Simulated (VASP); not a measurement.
A VASP calculation is set up with these files.

**INCAR**
```
SYSTEM = MnAs
LORBIT = 10
ISMEAR = 1   ! Methfessel-Paxton
ALGO = Normal   ! blocked Davidson
GGA = PE   ! PBE
EDIFF = 1E-6
NELM = 100
ISPIN = 2
PREC = Accurate
SIGMA = 0.1
LREAL = .FALSE.   ! projection in real space or not
MAGMOM = 2*3.6 2*0.0
ENCUT = 400
LASPH = .TRUE.
LCHARG = .FALSE.
LWAVE = .FALSE.
ISIF = 2   ! forces and stress, cell fixed
LMAXMIX = 4
```

### KPOINTS
```
Automatic mesh
0
Gamma
9 9 5
0 0 0
```

**POSCAR**
```
MnAs
3.7230750
  0.4862864702  -0.8737994803   0.0000000000
  0.4862864702   0.8737994803   0.0000000000
  0.0000000000   0.0000000000   1.5308517825
Mn As
2 2
Cartesian
  0.0000000000   0.0000000000   0.7654258912
  0.0000000000   0.0000000000   0.0000000000
  0.4862864702   0.2912670760   0.3827129456
  0.5114906979  -0.2912670760   1.1481388368
```

POTCAR, in this order: Mn_pv As (PBE.64 set). Program: vasp_std.

### Question
Translate this PBE calculation to Quantum ESPRESSO's pw.x.

### Answer
One equivalent input (not run):
```
&CONTROL
  calculation = 'scf'
  pseudo_dir = './pseudo'
  outdir = './out'
  tprnfor = .true.
  tstress = .true.
/
&SYSTEM
  ibrav = 0
  nat = 4
  ntyp = 2
  ecutwfc = 96
  occupations = 'smearing'
  smearing = 'methfessel-paxton'
  degauss = 0.00735
  input_dft = 'pbe'
  nspin = 2
  starting_magnetization(1) = 0.36
/
&ELECTRONS
  conv_thr = 7.3e-08
  electron_maxstep = 100
/
ATOMIC_SPECIES
  Mn 54.938 Mn.upf
  As 74.922 As.upf
CELL_PARAMETERS angstrom
     1.8104810   -3.2532210    0.0000000
     1.8104810    3.2532210    0.0000000
     0.0000000    0.0000000    5.6994760
ATOMIC_POSITIONS crystal
  Mn   0.0000000  0.0000000  0.5000000
  Mn   0.0000000  0.0000000  0.0000000
  As   0.3333330  0.6666670  0.2500000
  As   0.6925820  0.3592480  0.7500000
K_POINTS automatic
  9 9 5 0 0 0
```
Limits of the translation: the potentials are each code's own (VASP's PAW set, PseudoDojo norm-conserving files in pw.x), so ENCUT and ecutwfc are chosen apart and not converted; conv_thr bounds pw.x's estimated SCF error, while EDIFF bounds the energy change between steps; starting_magnetization is a fraction of the valence charge and MAGMOM a moment in μB, so they match only roughly.

The compound is MnAs in the NiAs type structure. The cell was not relaxed at this level, atoms are displaced from their ideal sites.
